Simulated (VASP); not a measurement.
Runs of VASP 6.6.1 on RaF2. Symmetry: Fm-3m, No. 225, cubic system. The conventional cell has a = 6.368 Å, b = 6.368 Å, c = 6.368 Å, α = 90.00°, β = 90.00°, γ = 90.00°. Ra (site symmetry m-3m) is surrounded by 8 F at 2.76 Å. Around F (site symmetry -43m) lie 4 Ra at 2.76 Å. 

```csv
cell,gap on the mesh (eV),pressure (GPa)
volume scaled by 1.02,6.00,0.7
volume scaled by 1.06,5.86,-1.2
volume scaled by 0.96,(c),(a)
as given,6.08,(b)
```

Alike in all rows: task single point; level PBE; potentials or basis VASP PAW PBE potentials, release 64 (Ra_sv, F); no spin polarisation; k mesh 7 × 7 × 7; cutoff (eV) 520; smearing fermi-dirac 0.05 eV.

Problem. Fill in the values left out.

Solution. (a) 4.4; (b) 1.8; (c) 6.22.

Caveats: spin-orbit coupling is left out, which moves the levels of the heavy elements; an odd mesh through Γ misses points on the zone boundary, where band edges often lie.

A k mesh can miss the band edges, and the runs leave out spin-orbit coupling on Ra.

Timing: 4 timed runs behind this (PBE single point; inputs of 3 atoms) took 27 to 40 s of wall time each, on one MPI rank of Intel Xeon 6975P-C (Granite Rapids). Launch command: `mpirun -np 1 vasp_std > vasp.out`. The hosts were shared with other jobs, which can slow a run.
